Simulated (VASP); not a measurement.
# HfSnCS2 in VASP: single point with HSE06

Aim: the single point of HfSnCS2 with HSE06.

Program: VASP 6.6.1. These are calculated values, not measurements. Logs are shortened: lines on timing, memory, paths and dates and some standing lists are left out, and cuts for length are marked.

### 1 The cell of the first run

The cell holds a slab with vacuum, 5 atoms: a = 3.592 Å, b = 3.592 Å, c = 36.300 Å, α = 90.00°, β = 90.00°, γ = 120.00°.

### 2 Single point, HSE06

Input file POSCAR:

```
HfSnCS2
1.0
    3.5924818134      0.0000000000      0.0000000000
   -1.7962409067      3.1111805130      0.0000000000
    0.0000000000      0.0000000000     36.3000000000
Hf S Sn C
1 2 1 1
Direct
    0.0000000000      0.0000000000      0.4499225550
    0.3333333333      0.6666666667      0.4905908833
    0.6666666667      0.3333333333      0.4096907514
    0.0000000000      0.0000000000      0.5880445806
    0.3333333333      0.6666666667      0.5903092486
```

Input file INCAR.step1:

```
SYSTEM = HfSnCS2
PREC = Accurate ; ENCUT = 520
EDIFF = 1E-5 ; ISMEAR = 0
SIGMA = 0.01 ; LREAL = .FALSE.
LASPH = .TRUE. ; NELM = 100
ALGO = Normal ; ISIF = 2
LWAVE = .TRUE. ; LCHARG = .FALSE.
LDIPOL = .TRUE. ; IDIPOL = 3
DIPOL = 0.5 0.5 0.506 ; NBANDS = 28
GGA = PE ; LUSENCCL = .FALSE.
```

Input file INCAR.step2:

```
SYSTEM = HfSnCS2
PREC = Accurate ; ENCUT = 520
EDIFF = 1E-6 ; ISMEAR = 0
SIGMA = 0.01 ; LREAL = .FALSE.
LASPH = .TRUE. ; NELM = 100
ALGO = Normal ; ISIF = 2
LWAVE = .FALSE. ; LCHARG = .FALSE.
LDIPOL = .TRUE. ; IDIPOL = 3
DIPOL = 0.5 0.5 0.506 ; GGA = PE
LHFCALC = .TRUE. ; HFSCREEN = 0.2079
PRECFOCK = Fast ; NBANDS = 28
ISTART = 1 ; LUSENCCL = .FALSE.
```

Input file KPOINTS:

```
Automatic mesh
0
G
  3 3 1
  0 0 0
```

Potentials or basis: VASP PAW PBE potentials, release 64 (Hf_pv, S, Sn_d, C).

On the command line:

```sh
> cat potpaw_PBE.64/Hf_pv/POTCAR potpaw_PBE.64/S/POTCAR potpaw_PBE.64/Sn_d/POTCAR potpaw_PBE.64/C/POTCAR > POTCAR
> cp INCAR.step1 INCAR
> mpirun -np 1 vasp_std > vasp.out
> cp INCAR.step2 INCAR
> mpirun -np 1 vasp_std > vasp.out
```

OUTCAR:

```text
SYSTEM = HfSnCS2
   PREC = Accurate
   ENCUT = 520
   EDIFF = 1E-6
   ISMEAR = 0
   LREAL = .FALSE.
   LASPH = .TRUE.
   NELM = 100
   ISIF = 2
   GGA = PE
   LHFCALC = .TRUE.
   HFSCREEN = 0.2079
   PRECFOCK = Fast
   ISTART = 1

 ion  position               nearest neighbor table
   1  0.000  0.000  0.450-   3 2.54   3 2.54   3 2.54   2 2.55   2 2.55   2 2.55
   2  0.333  0.667  0.491-   1 2.55   1 2.55   1 2.55
   3  0.667  0.333  0.410-   1 2.54   1 2.54   1 2.54
   4  0.000  0.000  0.588-   5 2.08   5 2.08   5 2.08
   5  0.333  0.667  0.590-   4 2.08   4 2.08   4 2.08

  LATTYP: Found a hexagonal cell.
 ALAT       =     3.5924818134
 C/A-ratio  =    10.1044352861

  Lattice vectors:

 A1 = (   3.5924818134,   0.0000000000,   0.0000000000)
 A2 = (  -1.7962409067,   3.1111805130,   0.0000000000)
 A3 = (   0.0000000000,   0.0000000000,  36.3000000000)

Analysis of symmetry for initial positions (statically):
=====================================================================
 Subroutine PRICEL returns:
 Original cell was already a primitive cell.

 Routine SETGRP: Setting up the symmetry group for a
 hexagonal supercell.

 Subroutine GETGRP returns: Found  6 space group operations
 (whereof  6 operations were pure point group operations)
 out of a pool of 24 trial point group operations.

The static configuration has the point symmetry C_3v.

Analysis of symmetry for dynamics (positions and initial velocities):
=====================================================================
 Subroutine PRICEL returns:
 Original cell was already a primitive cell.

 Routine SETGRP: Setting up the symmetry group for a
 hexagonal supercell.

 Subroutine GETGRP returns: Found  6 space group operations
 (whereof  6 operations were pure point group operations)
 out of a pool of 24 trial point group operations.

The dynamic configuration has the point symmetry C_3v.

 Subroutine INISYM returns: Found  6 space group operations
 (whereof  6 operations are pure point group operations),
 and found     1 'primitive' translations

----------------------------------------------------------------------------------------

                                     Primitive cell

  volume of cell :     405.7200

  direct lattice vectors                    reciprocal lattice vectors
     3.592481813  0.000000000  0.000000000     0.278359099  0.160710701 -0.000000000
    -1.796240907  3.111180513  0.000000000     0.000000000  0.321421401  0.000000000
     0.000000000  0.000000000 36.300000000     0.000000000 -0.000000000  0.027548209

  length of vectors
     3.592481813  3.592481813 36.300000000     0.321421401  0.321421401  0.027548209

  position of ions in fractional coordinates (direct lattice)
     0.000000000  0.000000000  0.449922555
     0.333333333  0.666666667  0.490590883
     0.666666667  0.333333333  0.409690751
     0.000000000  0.000000000  0.588044581
     0.333333333  0.666666667  0.590309249

  ion indices of the primitive-cell ions
   primitive index   ion index
                 1           1
                 2           2
                 3           3
                 4           4
                 5           5

----------------------------------------------------------------------------------------

 KPOINTS: Automatic mesh

Automatic generation of k-mesh.
 Grid dimensions read from file:
 generate k-points for:    3    3    1

 Generating k-lattice:

  Cartesian coordinates                     Fractional coordinates (reciprocal lattice)
     0.092786366  0.053570234 -0.000000000     0.333333333  0.000000000  0.000000000
     0.000000000  0.107140467  0.000000000     0.000000000  0.333333333  0.000000000
     0.000000000 -0.000000000  0.027548209     0.000000000  0.000000000  1.000000000

  Length of vectors
     0.107140467  0.107140467  0.027548209

  Shift w.r.t. Gamma in fractional coordinates (k-lattice)
     0.000000000  0.000000000  0.000000000

 Subroutine IBZKPT returns following result:
 ===========================================

 Found      3 irreducible k-points:

 Following reciprocal coordinates:
            Coordinates               Weight
  0.000000  0.000000  0.000000      1.000000
  0.333333  0.000000  0.000000      6.000000
  0.333333  0.333333  0.000000      2.000000
   k-points           NKPTS =      3   k-points in BZ     NKDIM =      9   number of bands    NBANDS=     28
   number of dos      NEDOS =    301   number of ions     NIONS =      5
   total plane-waves  NPLWV = 211680
   dimension x,y,z NGX =    28 NGY =   28 NGZ =  270
   dimension x,y,z NGXF=    56 NGYF=   56 NGZF=  540
   ions per type =               1   2   1   1
   NGX,Y,Z   is equivalent  to a cutoff of  12.96, 12.96, 12.37 a.u.
   NGXF,Y,Z  is equivalent  to a cutoff of  25.91, 25.91, 24.73 a.u.
 SYSTEM =  HfSnCS2
   PREC   = accura    normal or accurate (medium, high low for compatibility)
   ISTART =      1    job   : 0-new  1-cont  2-samecut
   ICHARG =      0    charge: 1-file 2-atom 10-const
   ISPIN  =      1    spin polarized calculation?
   LNONCOLLINEAR =      F non collinear calculations
   LSORBIT =      F    spin-orbit coupling
   LASPH  =      T    aspherical Exc in radial PAW
   ENCUT  =  520.0 eV  38.22 Ry    6.18 a.u.   6.68  6.68 67.49*2*pi/ulx,y,z
   NELM   =    100;   NELMIN=  2; NELMDL=  0     # of ELM steps
   EDIFF  = 0.1E-05   stopping-criterion for ELM
   LREAL  =      F    real-space projection
   EDIFFG = 0.1E-04   stopping-criterion for IOM
   NSW    =      0    number of steps for IOM
   IBRION =     -1    ionic relax: 0-MD 1-quasi-New 2-CG
   NFREE  =      0    steps in history (QN), initial steepest desc. (CG)
   ISIF   =      2    stress and relaxation
   ISYM   =      3    0-nonsym 1-usesym 2-fastsym
   POTIM  = 0.5000    time-step for ionic-motion
   TEBEG  =    0.0;   TEEND  =   0.0 temperature during run
   PSTRESS=    0.0 pullay stress
   NELECT =      40.0000    total number of electrons
   NUPDOWN=      -1.0000    fix difference up-down
   EMIN   =  10.00;   EMAX   =-10.00  energy-range for DOS
   EFERMI =   0.00;   METHOD = LEGACY
   ISMEAR =     0;   SIGMA  =   0.01  broadening in eV -4-tet -1-fermi 0-gaus
   EFERMI_NEDOS =   21; number of points for ismear=-14 and -15
   IALGO  =     38    algorithm
   IMIX   =      1    mixing-type and parameters
     AMIX     =   0.40;   BMIX     =  1.00
     AMIX_MAG =   1.60;   BMIX_MAG =  1.00
  volume/ion in A,a.u.               =      81.14       547.59
  Fermi-wavevector in a.u.,A,eV,Ry     =   0.756286  1.429173  7.782103  0.571968
  Thomas-Fermi vector in A             =   1.854372
   LORBIT       =      0    0 simple, 1 ext, 2 COOP (PROOUT), +10 PAW based schemes
   GGA     = PE    functional components
   LHFCALC =     T    Hartree Fock is set to
   PRECFOCK=fast      Normal, Fast or Accurate (Low or Medium for compatibility)
   ENCUT4O =  -1.0   cutoff for four orbital integrals eV
   NKREDX  =     1    reduce k-point grid by
   NKREDY  =     1    reduce k-point grid by
   NKREDZ  =     1    reduce k-point grid by
   AEXX    =    0.2500 exact exchange contribution
   HFSCREEN=    0.2079 screening length (either q_TF or 0.3 A-1)
   HFSCREENC=   0.2079 screening length for correlation (either q_TF or 0.3 A-1)
   ENCUTFOCK=  -1.0 apply spherical cutoff to Coloumb kernel
   IVDW    =     0    specifies the selected vdW correction
   LEPSILON=     F    determine dielectric tensor
   LRPA    =     F    only Hartree local field effects (RPA)
 non-spin polarized calculation
 Gauss-broadening in eV      SIGMA  =   0.01
  energy-cutoff  :      520.00
  volume of cell :      405.72
 maximum number of plane-waves:     11031
 NGX is ok and might be reduce to    28
  NGX = 16; NGY = 16; NGZ =162

 number of electron      39.9999991 magnetization

 dipolmoment           0.000000      0.000000     -0.015569 electrons x Angstroem

 Free energy of the ion-electron system (eV)
  ---------------------------------------------------
  ext. energy  EPLUGINS =         0.00000000
  ---------------------------------------------------
  free energy    TOTEN  =       -38.86727371 eV

  energy without entropy =      -38.86727371  energy(sigma->0) =      -38.86727371

 E-fermi :  -2.3377     XC(G=0):  -2.4558

 val. band max:       -2.4464631686   @ k =   0.3333   0.3333   0.0000
 cond. band min:      -2.1220491456   @ k =   0.3333   0.0000   0.0000
 fundamental gap:      0.3244140230
 Fermi energy:        -2.3377216587

 k-point     1 :       0.0000    0.0000    0.0000
  band No.  band energies     occupation
      1     -37.0737      2.00000
      2     -36.9022      2.00000
      3     -36.9022      2.00000
      4     -25.8620      2.00000
      5     -25.5895      2.00000
      6     -25.5895      2.00000
[... 20 lines left out ...]
     27       2.3891      0.00000
     28       2.3891      0.00000

 k-point     2 :       0.3333    0.0000    0.0000
  band No.  band energies     occupation
      1     -37.0932      2.00000
      2     -37.0381      2.00000
      3     -36.9461      2.00000
      4     -25.7995      2.00000
      5     -25.6259      2.00000
      6     -25.5941      2.00000
[... 20 lines left out ...]
     27       2.6828      0.00000
     28       3.4358      0.00000

 k-point     3 :       0.3333    0.3333    0.0000
  band No.  band energies     occupation
      1     -37.0779      2.00000
      2     -37.0773      2.00000
      3     -37.0211      2.00000
      4     -25.7454      2.00000
      5     -25.6298      2.00000
      6     -25.6130      2.00000
[... 20 lines left out ...]
     27       3.7992      0.00000
     28       4.7347      0.00000

------------------------ aborting loop because EDIFF is reached ----------------------------------------

 vacuum level on the upper side and lower side of the slab       (xc-potential included)        -0.128         0.120

  FORCE on cell =-STRESS in cart. coord.  units (eV):
  Direction    XX          YY          ZZ          XY          YZ          ZX
  --------------------------------------------------------------------------------------
  -------------------------------------------------------------------------------------
  Total       -0.6031162     -0.6031162     -0.5790531      0.0000000      0.0000000      0.0000000
  in kB       -2.3816898     -2.3816898     -2.2866652      0.0000000      0.0000000      0.0000000
  external PRESSURE =      -2.3500149 kB  Pullay stress =       0.0000000 kB

 VOLUME and BASIS-vectors are now :
 -----------------------------------------------------------------------------
  energy-cutoff  :      520.00
  volume of cell :      405.72
      direct lattice vectors                 reciprocal lattice vectors
     3.592481813  0.000000000  0.000000000     0.278359099  0.160710701 -0.000000000
    -1.796240907  3.111180513  0.000000000     0.000000000  0.321421401  0.000000000
     0.000000000  0.000000000 36.300000000     0.000000000 -0.000000000  0.027548209

 POSITION                                       TOTAL-FORCE (eV/Angst)
 -----------------------------------------------------------------------------------
      0.00000      0.00000     16.33219         0.000000     -0.000000      0.010194
     -0.00000      2.07412     17.80845         0.000000     -0.000000     -0.519951
      1.79624      1.03706     14.87177        -0.000000     -0.000000      0.358088
      0.00000      0.00000     21.34602         0.000000      0.000000      0.235962
     -0.00000      2.07412     21.42823        -0.000000     -0.000000     -0.084293
 -----------------------------------------------------------------------------------
    total drift:                                0.000001     -0.000000      0.000739

  FREE ENERGIE OF THE ION-ELECTRON SYSTEM (eV)
  ---------------------------------------------------
  free  energy   TOTEN  =       -38.8672737143 eV

  energy  without entropy=      -38.8672737143  energy(sigma->0) =      -38.86727371

 vacuum level on the upper side and lower side of the slab         2.432         2.678
```

It took 11 min on 1 × NVIDIA H100 80GB with 1 thread of AMD EPYC 7R13 (Zen 3), shared host; peak memory 1.5 GiB.

Results:

* Free energy: -38.8673 eV
* Largest force: 0.520 eV/Å
* Band gap on the k mesh: 0.32 eV (least direct gap 1.89 eV)

Forces in eV/Å, atoms in the order of the input:
```
Hf   0.000  0.000  0.010
S    0.000  0.000 -0.520
S    0.000  0.000  0.358
Sn   0.000  0.000  0.236
C    0.000  0.000 -0.084
```

Caveat: the k points lie up to 0.67 Å⁻¹ apart; the PAW data sets were made with another functional, which shifts forces and pressure a little; spin-orbit coupling is left out, which moves the levels of the heavy elements.
